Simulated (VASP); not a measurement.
All values below come from PBEsol GGA, VASP's PBE PAW potentials (set 64) (plane waves; VASP).

Gaps are without spin-orbit coupling.

- volume per atom: 25.37 Å³/atom
- band gap (over mesh and band path): 0.64 eV
- smallest direct gap (over mesh and band path): 0.64 eV
- Hill bulk modulus: 66.9 GPa
- Hill shear modulus: 31.8 GPa

Question: Which relaxed crystal gives these values?
A. ZnCd3S4, P-43m (215)
B. InP, P6_3mc (186)
C. LiC, Immm (71)
D. BaMg2P2, P-3m1 (164)

Answer: B, InP, P6_3mc (186)
